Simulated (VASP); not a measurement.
Energy against volume of Sn (diamond). Method: LDA (Ceperley-Alder, Perdew-Zunger), VASP's LDA PAW potentials (set 64) (plane waves; VASP). Numerical set-up: 520 eV cut-off, 10×10×10 Γ-centred mesh, first-order Methfessel-Paxton smearing of 0.10 eV, potentials Sn_d.

| V (Å³/atom) | E (eV/atom) |
|---|---|
| 32.938 | -4.46546 |
| 33.956 | -4.46980 |
| 34.975 | -4.46569 |
| 35.994 | -4.45458 |

Problem. Fit these four points and predict the energy of the run at 31.919 Å³/atom.

Solution. A cubic in V^(−2/3), the third-order Birch-Murnaghan form, passes through the four points with V0 = 33.94 Å³/atom and B0 = 44 GPa, and gives -4.4509 eV/atom there. The run gave -4.4508 eV/atom, +0.1 meV/atom from the fit; all five points give B0 = 44 GPa.

The compound is Sn in the diamond structure, grey tin, stable below 13 °C. It was relaxed first.
